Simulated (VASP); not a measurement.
All values below come from LDA (Ceperley-Alder, Perdew-Zunger), VASP's LDA PAW potentials (set 64) (plane waves; VASP).

VASP input:

File KPOINTS:
```
Automatic mesh
0
Gamma
9 9 9
0 0 0
```

**POSCAR**
```
Ge
1.0
  0.0000000000   2.6503753307   2.6503753307
  2.6503753307   0.0000000000   2.6503753307
  2.6503753307   2.6503753307   0.0000000000
Ge
2
Cartesian
  0.0000000000   0.0000000000   0.0000000000
  1.3251876654   1.3251876654   1.3251876654
```

### INCAR
```
ALGO = Normal
EDIFF = 1E-6
EDIFFG = -0.02
ENCUT = 500
IBRION = 2
ISIF = 3
ISMEAR = 0
LASPH = .TRUE.
LCHARG = .FALSE.
LMAXMIX = 4
LREAL = .FALSE.
LWAVE = .FALSE.
NELM = 100
NSW = 40
PREC = Accurate
PSTRESS = 200
SIGMA = 0.05
SYSTEM = Ge
```

POTCAR, in this order: Ge_d (LDA.64 set). Program: vasp_std.

Output of the run:

File OSZICAR:
```
       N       E                     dE             d eps       ncg     rms          rms(c)
DAV:   1     0.155705428591E+03    0.15571E+03   -0.15196E+04  1318   0.440E+03
DAV:   2     0.840893799145E+01   -0.14730E+03   -0.14445E+03  1260   0.529E+02
DAV:   3    -0.977102860289E+01   -0.18180E+02   -0.18042E+02  1372   0.140E+02
DAV:   4    -0.102812792977E+02   -0.51025E+00   -0.50932E+00  1446   0.272E+01
DAV:   5    -0.102891567366E+02   -0.78774E-02   -0.78758E-02  1390   0.339E+00    0.430E+00
DAV:   6    -0.100998128737E+02    0.18934E+00   -0.74802E-02  1364   0.167E+00    0.247E+00
DAV:   7    -0.100088017230E+02    0.91011E-01   -0.14350E-01  1422   0.255E+00    0.165E-01
DAV:   8    -0.100095207791E+02   -0.71906E-03   -0.68336E-03  1358   0.693E-01    0.485E-02
DAV:   9    -0.100095192548E+02    0.15243E-05   -0.20712E-04  1422   0.961E-02    0.281E-02
DAV:  10    -0.100095161304E+02    0.31243E-05   -0.10211E-05  1366   0.366E-02    0.444E-03
DAV:  11    -0.100095156286E+02    0.50186E-06   -0.11194E-06   926   0.107E-02
   1 F= -.53614575E+01 E0= -.53614533E+01  d E =-.536146E+01
       N       E                     dE             d eps       ncg     rms          rms(c)
DAV:   1    -0.999258033097E+01    0.16936E-01   -0.30717E-01  1662   0.122E+01    0.907E-01
DAV:   2    -0.997534203235E+01    0.17238E-01   -0.23376E-02  1626   0.353E+00    0.442E-01
DAV:   3    -0.996990383682E+01    0.54382E-02   -0.83510E-03  1666   0.183E+00    0.115E-01
DAV:   4    -0.996951108361E+01    0.39275E-03   -0.10682E-03  1622   0.707E-01    0.240E-02
DAV:   5    -0.996949838894E+01    0.12695E-04   -0.97598E-05  1406   0.215E-01    0.191E-02
DAV:   6    -0.996949758510E+01    0.80384E-06   -0.66031E-06  1532   0.545E-02
   2 F= -.53610394E+01 E0= -.53610315E+01  d E =0.418085E-03
       N       E                     dE             d eps       ncg     rms          rms(c)
DAV:   1    -0.100043781265E+02   -0.34880E-01   -0.12508E-01  1662   0.794E+00    0.571E-01
DAV:   2    -0.999749193217E+01    0.68862E-02   -0.92108E-03  1624   0.218E+00    0.280E-01
DAV:   3    -0.999529482432E+01    0.21971E-02   -0.34785E-03  1666   0.117E+00    0.709E-02
DAV:   4    -0.999513837770E+01    0.15645E-03   -0.44822E-04  1622   0.462E-01    0.148E-02
DAV:   5    -0.999513373827E+01    0.46394E-05   -0.44360E-05  1420   0.146E-01    0.124E-02
DAV:   6    -0.999513326375E+01    0.47452E-06   -0.31438E-06  1104   0.392E-02
   3 F= -.53616179E+01 E0= -.53616126E+01  d E =-.160427E-03
```

OUTCAR:
```
------------------------ aborting loop because EDIFF is reached ----------------------------------------
  FORCE on cell =-STRESS in cart. coord.  units (eV):
  Direction    XX          YY          ZZ          XY          YZ          ZX
  --------------------------------------------------------------------------------------
  Total        4.6247637      4.6247637      4.6247637      0.0000000     -0.0000000      0.0000000
  in kB      199.6222451    199.6222451    199.6222451      0.0000000     -0.0000000      0.0000000
  external PRESSURE =      -0.3777549 kB  Pullay stress =     200.0000000 kB
  volume of cell :       37.12
      direct lattice vectors                 reciprocal lattice vectors
    -0.000000000  2.647608288  2.647608288    -0.188849688  0.188849688  0.188849688
     2.647608288 -0.000000000  2.647608288     0.188849688 -0.188849688  0.188849688
     2.647608288  2.647608288 -0.000000000     0.188849688  0.188849688 -0.188849688
 POSITION                                       TOTAL-FORCE (eV/Angst)
 -----------------------------------------------------------------------------------
      0.00000      0.00000      0.00000         0.000000      0.000000      0.000000
      1.32380      1.32380      1.32380         0.000000     -0.000000     -0.000000
 -----------------------------------------------------------------------------------
    total drift:                                0.000000      0.000000      0.000000
  FREE ENERGIE OF THE ION-ELECTRON SYSTEM (eV)
  ---------------------------------------------------
  free  energy   TOTEN  =        -9.9951332638 eV

  energy  without entropy=       -9.9951225636  energy(sigma->0) =       -9.99512791
  enthalpy is  TOTEN    =        -5.3616179285 eV   P V=        4.6335153352

 reached required accuracy - stopping structural energy minimisation
```
(Selected blocks of OUTCAR.)

**CONTCAR**
```
Ge
   1.00000000000000
    -0.0000000000000000    2.6476082880393474    2.6476082880393474
     2.6476082880393474   -0.0000000000000000    2.6476082880393474
     2.6476082880393474    2.6476082880393474   -0.0000000000000000
  Ge
     2
Direct
     0.0000000000000000    0.0000000000000000    0.0000000000000000
     0.2500000000000000    0.2500000000000000    0.2500000000000000
```

The compound is Ge in the diamond structure. This run relaxes it under an external pressure of 20 GPa, where real germanium has already left this structure for a denser, metallic one (β-tin type), so the cell is a hypothetical compressed one. Symmetry was kept, so distortions that lower it aren't found.
